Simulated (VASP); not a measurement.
All values below come from rev-vdW-DF2, VASP's PBE PAW potentials (set 64) (plane waves; VASP).

A VASP calculation is set up with these files.

### POSCAR
```
ZrSe2
1
    1.8867103147    -3.2678783526     0.0000000000
    1.8867103147     3.2678783526     0.0000000000
    0.0000000000     0.0000000000     6.1339169428
Zr Se
1 2
Direct
  1.0000000000   0.0000000000   0.0000000000
  0.3333330000   0.6666670000   0.2589759619
  0.6666670000   0.3333330000   0.7410240381
```

**KPOINTS**
```
Automatic mesh
0
Gamma
7 7 4
0 0 0
```

### INCAR
```
AGGAC = 0.0
ALGO = Normal
EDIFF = 1E-7
EDIFFG = -0.01
ENCUT = 520
GGA = MK
IBRION = 2
ISIF = 4
ISMEAR = 0
LASPH = .TRUE.
LCHARG = .FALSE.
LMAXMIX = 4
LREAL = .FALSE.
LUSE_VDW = .TRUE.
LWAVE = .FALSE.
NELM = 100
NSW = 30
PARAM1 = 0.1234568
PARAM2 = 0.7114
PREC = Accurate
SIGMA = 0.05
SYSTEM = ZrSe2
ZAB_VDW = -1.8867
```

POTCAR, in this order: Zr_sv Se (PBE.64 set). Program: vasp_std.

**Question.** What will the output report for the number of irreducible k-points (NKPTS), largest plane-wave count, number of space-group operations, FFT grid (NGX, NGY, NGZ)?

**Answer.** 
* **number of irreducible k-points (NKPTS)**: 28
* **largest plane-wave count**: 2052
* **number of space-group operations**: 12
* **FFT grid (NGX, NGY, NGZ)**: 28 × 28 × 48

The compound is ZrSe2 in the 1T layered structure. This run relaxes it. Symmetry was kept, so distortions that lower it aren't found.
